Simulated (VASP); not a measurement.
# ThB6 (P1) in VASP: single point with r2SCAN

Aim: the single point of ThB6 with r2SCAN.

Everything below comes from runs of VASP 6.6.1. Logs are shortened: lines on timing, memory, paths and dates and some standing lists are left out, and cuts for length are marked.

### Step 1. The structure

The typed cell holds 7 atoms: a = 4.191 Å, b = 4.184 Å, c = 4.151 Å, α = 89.35°, β = 91.16°, γ = 92.21°.

The cell was built by a generator and needn't be a form met in nature.

### Step 2. Single point, r2SCAN

The input, POSCAR:

```
ThB6
1.0
    4.1902678000     -0.0806655600     -0.0420500800
   -0.0806655600      4.1833976000      0.0231264800
   -0.0420500800      0.0231264800      4.1508214400
B Th
6 1
Direct
    0.1995930000      0.5005540000      0.4951650000
    0.5073270000      0.1995180000      0.5055300000
    0.7934440000      0.4988990000      0.4960130000
    0.4914880000      0.7960520000      0.4934340000
    0.5099880000      0.4938070000      0.2035350000
    0.5026070000      0.4917140000      0.8026530000
    0.0066310000      0.0045280000      0.0022030000
```

The input, INCAR.step1:

```
SYSTEM = ThB6
ALGO = Normal
EDIFF = 1E-4
ENCUT = 520
GGA = PE
ISMEAR = 0
LASPH = .True.
LCHARG = .False.
LREAL = .False.
LWAVE = .True.
NBANDS = 24
NELM = 100
PREC = Accurate
SIGMA = 0.1684
```

The input, INCAR.step2:

```
SYSTEM = ThB6
ALGO = Normal
EDIFF = 1E-7
ENCUT = 520
ISIF = 2
ISMEAR = 0
ISTART = 1
LASPH = .True.
LCHARG = .False.
LMIXTAU = .True.
LREAL = .False.
LWAVE = .False.
METAGGA = R2SCAN
NBANDS = 24
NELM = 100
PREC = Accurate
SIGMA = 0.1684
```

The input, KPOINTS:

```
Automatic mesh
0
Gamma
  4 4 4
  0 0 0.5
```

Potentials or basis: VASP PAW PBE potentials, release 64 (B, Th).

Command:

```sh
$ cat potpaw_PBE.64/B/POTCAR potpaw_PBE.64/Th/POTCAR > POTCAR
$ cp INCAR.step1 INCAR
$ mpirun -np 1 vasp_std > vasp.out
$ cp INCAR.step2 INCAR
$ mpirun -np 1 vasp_std > vasp.out
```

OUTCAR:

```text
SYSTEM = ThB6
   EDIFF = 1E-7
   ENCUT = 520
   ISIF = 2
   ISMEAR = 0
   ISTART = 1
   LASPH = .True.
   LREAL = .False.
   METAGGA = R2SCAN
   NELM = 100
   PREC = Accurate

 ion  position               nearest neighbor table
   1  0.200  0.501  0.495-   3 1.70   4 1.71   6 1.78   5 1.80   2 1.84
   2  0.507  0.200  0.506-   4 1.69   3 1.70   5 1.75   6 1.75   1 1.84
   3  0.793  0.499  0.496-   5 1.68   2 1.70   1 1.70   6 1.78   4 1.81
   4  0.491  0.796  0.493-   2 1.69   1 1.71   5 1.76   6 1.80   3 1.81
   5  0.510  0.494  0.204-   6 1.66   3 1.68   2 1.75   4 1.76   1 1.80
   6  0.503  0.492  0.803-   5 1.66   2 1.75   3 1.78   1 1.78   4 1.80   7 2.98
   7  0.007  0.005  0.002-   6 2.98

  LATTYP: Found a triclinic cell.
 ALAT       =     4.1842391478
 B/A-ratio  =     1.3878341842
 C/A-ratio  =     1.7326759329
 COS(alpha) =     0.0023209595
 COS(beta)  =     0.5929751232
 COS(gamma) =     0.6927078954

  Lattice vectors:

 A1 = (  -0.0806655600,   4.1833976000,   0.0231264800)
 A2 = (   4.1096022400,   4.1027320400,  -0.0189236000)
 A3 = (  -4.2288832800,   4.2409366800,  -4.0856448800)

Analysis of symmetry for initial positions (statically):
=====================================================================
 Subroutine PRICEL returns:
 Original cell was already a primitive cell.

 Routine SETGRP: Setting up the symmetry group for a
 triclinic supercell.

 Subroutine GETGRP returns: Found  1 space group operations
 (whereof  1 operations were pure point group operations)
 out of a pool of  2 trial point group operations.

The static configuration has the point symmetry C_1 .

Analysis of symmetry for dynamics (positions and initial velocities):
=====================================================================
 Subroutine PRICEL returns:
 Original cell was already a primitive cell.

 Routine SETGRP: Setting up the symmetry group for a
 triclinic supercell.

 Subroutine GETGRP returns: Found  1 space group operations
 (whereof  1 operations were pure point group operations)
 out of a pool of  2 trial point group operations.

The dynamic configuration has the point symmetry C_1 .

 Subroutine INISYM returns: Found  1 space group operations
 (whereof  1 operations are pure point group operations),
 and found     1 'primitive' translations

[... 105 lines left out ...]
   LREAL  =      F    real-space projection
   EDIFFG = 0.1E-05   stopping-criterion for IOM
   NSW    =      0    number of steps for IOM
   IBRION =     -1    ionic relax: 0-MD 1-quasi-New 2-CG
   NFREE  =      0    steps in history (QN), initial steepest desc. (CG)
   ISIF   =      2    stress and relaxation
   ISYM   =      2    0-nonsym 1-usesym 2-fastsym
   POTIM  = 0.5000    time-step for ionic-motion
   TEBEG  =    0.0;   TEEND  =   0.0 temperature during run
   PSTRESS=    0.0 pullay stress
   NELECT =      30.0000    total number of electrons
   NUPDOWN=      -1.0000    fix difference up-down
   EMIN   =  10.00;   EMAX   =-10.00  energy-range for DOS
   EFERMI =   0.00;   METHOD = LEGACY
   ISMEAR =     0;   SIGMA  =   0.17  broadening in eV -4-tet -1-fermi 0-gaus
   EFERMI_NEDOS =   21; number of points for ismear=-14 and -15
   IALGO  =     38    algorithm
   IMIX   =      4    mixing-type and parameters
     AMIX     =   0.40;   BMIX     =  1.00
     AMIX_MAG =   1.60;   BMIX_MAG =  1.00
  volume/ion in A,a.u.               =      10.39        70.11
  Fermi-wavevector in a.u.,A,eV,Ry     =   1.218670  2.302953 20.206790  1.485157
  Thomas-Fermi vector in A             =   2.353949
   LORBIT       =      0    0 simple, 1 ext, 2 COOP (PROOUT), +10 PAW based schemes
   METAGGA = R2SCAN    functional components
   LHFCALC =     F    Hartree Fock is set to
   AEXX    =    0.0000 exact exchange contribution
   IVDW    =     0    specifies the selected vdW correction
   LEPSILON=     F    determine dielectric tensor
   LRPA    =     F    only Hartree local field effects (RPA)
 non-spin polarized calculation
 Gauss-broadening in eV      SIGMA  =   0.17
  energy-cutoff  :      520.00
  volume of cell :       72.73
 maximum number of plane-waves:      1971
   NGX = 15   NGY = 15   NGZ = 15

 number of electron      30.0000001 magnetization

 Free energy of the ion-electron system (eV)
  ---------------------------------------------------
  ext. energy  EPLUGINS =         0.00000000
  ---------------------------------------------------
  free energy    TOTEN  =      -120.93891347 eV

  energy without entropy =     -120.91069150  energy(sigma->0) =     -120.92480249

 E-fermi :   8.3289     XC(G=0): -12.2258

 val. band max:        8.3157206738   @ k =  -0.2500  -0.2500   0.3750
 cond. band min:       8.3676545633   @ k =   0.2500   0.0000   0.1250
 fundamental gap:      0.0519338895
 Fermi energy:         8.3289172743

 k-point     1 :       0.0000   -0.0000    0.1250
  band No.  band energies     occupation
      1     -33.3424      2.00000
      2     -10.9201      2.00000
      3     -10.7861      2.00000
      4     -10.7821      2.00000
      5      -8.6072      2.00000
      6      -1.5542      2.00000
[... 637 lines left out ...]
     23      11.4681      0.00000
     24      11.7617      0.00000

 [... further k-points ...]

------------------------ aborting loop because EDIFF is reached ----------------------------------------

  FORCE on cell =-STRESS in cart. coord.  units (eV):
  Direction    XX          YY          ZZ          XY          YZ          ZX
  --------------------------------------------------------------------------------------
  -------------------------------------------------------------------------------------
  Total       -3.9401234     -3.7663671     -2.1255786      2.6247492     -0.0584945      1.4527782
  in kB      -86.8027116    -82.9747806    -46.8274643     57.8244184     -1.2886598     32.0053653
  external PRESSURE =     -72.2016522 kB  Pullay stress =       0.0000000 kB

 VOLUME and BASIS-vectors are now :
 -----------------------------------------------------------------------------
  energy-cutoff  :      520.00
  volume of cell :       72.73
      direct lattice vectors                 reciprocal lattice vectors
     4.190267800 -0.080665560 -0.042050080     0.238760620  0.004590626  0.002393198
    -0.080665560  4.183397600  0.023126480     0.004590626  0.239135779 -0.001285850
    -0.042050080  0.023126480  4.150821440     0.002393198 -0.001285850  0.240947578

 POSITION                                       TOTAL-FORCE (eV/Angst)
 -----------------------------------------------------------------------------------
      0.77515      2.08937      2.05852        -0.730611     -0.480848      0.145560
      2.08848      0.80543      2.08165        -0.858102     -1.152982     -0.099178
      3.26364      2.03456      2.03703         1.819269      0.435598      0.640204
      1.97450      3.30197      2.04590         0.775617      0.859396      0.363659
      2.08859      2.02936      0.83481        -0.896384      0.270549     -1.270626
      2.03264      2.03505      3.32191         0.010487      0.234321      0.306857
      0.02733      0.01846      0.00897        -0.120275     -0.166036     -0.086477
 -----------------------------------------------------------------------------------
    total drift:                                0.000401      0.000549     -0.000405

  FREE ENERGIE OF THE ION-ELECTRON SYSTEM (eV)
  ---------------------------------------------------
  free  energy   TOTEN  =      -120.9389134741 eV

  energy  without entropy=     -120.9106915022  energy(sigma->0) =     -120.92480249
```

OUTCAR.step1:

```text
SYSTEM = ThB6
   EDIFF = 1E-4
   ENCUT = 520
   GGA = PE
   ISMEAR = 0
   LASPH = .True.
   LREAL = .False.
   NELM = 100
[... 892 lines left out ...]
      2.08859      2.02936      0.83481        -0.869468      0.249250     -1.270469
      2.03264      2.03505      3.32191         0.010932      0.236497      0.336994
      0.02733      0.01846      0.00897        -0.114573     -0.156412     -0.081850
 -----------------------------------------------------------------------------------
    total drift:                               -0.000263     -0.000143     -0.000029

  FREE ENERGIE OF THE ION-ELECTRON SYSTEM (eV)
  ---------------------------------------------------
  free  energy   TOTEN  =       -50.7858585466 eV

  energy  without entropy=      -50.7566863336  energy(sigma->0) =      -50.77127244
```

OSZICAR.step1:

```text
N       E                     dE             d eps       ncg     rms          rms(c)
DAV:   1     0.191048209170E+03    0.19105E+03   -0.13241E+04  1536   0.119E+03
DAV:   2    -0.434469440042E+02   -0.23450E+03   -0.22535E+03  1936   0.260E+02
DAV:   3    -0.581060443470E+02   -0.14659E+02   -0.14408E+02  2256   0.716E+01
DAV:   4    -0.587525698780E+02   -0.64653E+00   -0.64426E+00  2672   0.121E+01
DAV:   5    -0.587605680878E+02   -0.79982E-02   -0.79937E-02  2152   0.134E+00    0.182E+01
DAV:   6    -0.506743051465E+02    0.80863E+01   -0.16908E+01  2288   0.202E+01    0.137E+01
DAV:   7    -0.510531286598E+02   -0.37882E+00   -0.13667E+01  2296   0.142E+01    0.179E+01
DAV:   8    -0.542889381950E+02   -0.32358E+01   -0.72972E+00  2208   0.120E+01    0.357E+01
DAV:   9    -0.529612084655E+02    0.13277E+01   -0.10292E+00  2032   0.683E+00    0.234E+01
DAV:  10    -0.512114293424E+02    0.17498E+01   -0.23395E+00  2136   0.872E+00    0.704E+00
DAV:  11    -0.508216844196E+02    0.38974E+00   -0.10889E+00  2392   0.518E+00    0.145E+00
DAV:  12    -0.507984026623E+02    0.23282E-01   -0.88547E-02  2376   0.158E+00    0.567E-01
DAV:  13    -0.507894943515E+02    0.89083E-02   -0.15593E-02  2584   0.588E-01    0.347E-01
DAV:  14    -0.507858210545E+02    0.36733E-02   -0.18033E-02  2352   0.667E-01    0.235E-01
DAV:  15    -0.507860917636E+02   -0.27071E-03   -0.13242E-03  2528   0.199E-01    0.103E-01
DAV:  16    -0.507858734319E+02    0.21833E-03   -0.14213E-03  2208   0.206E-01    0.957E-02
DAV:  17    -0.507858585466E+02    0.14885E-04   -0.87089E-05  1528   0.644E-02
   1 F= -.50785859E+02 E0= -.50771272E+02  d E =-.291722E-01
```

Wall time 1.9 min (1 thread of Intel Xeon Platinum 8488C (Sapphire Rapids), shared host); peak memory 0.22 GiB.

Results:

```
Free energy            : -120.9389 eV
Pressure               : -7.2 GPa
Largest force          : 1.977 eV/Å
Band gap on the k mesh : none (metal or under the smearing width)
```

Forces in eV/Å, atoms in the order of the input:
```
B   -0.731 -0.481  0.146
B   -0.858 -1.153 -0.099
B    1.819  0.436  0.640
B    0.776  0.859  0.364
B   -0.896  0.271 -1.271
B    0.010  0.234  0.307
Th  -0.120 -0.166 -0.086
```

Stress tensor (GPa, compression positive):
```
-8.68  5.78  3.20
 5.78 -8.30 -0.13
 3.20 -0.13 -4.68
```

Caveat: the k mesh is coarse (spacing up to 0.38 Å⁻¹), so the values aren't converged; the PAW data sets were made with another functional, which shifts forces and pressure a little; spin-orbit coupling is left out, which moves the levels of the heavy elements.
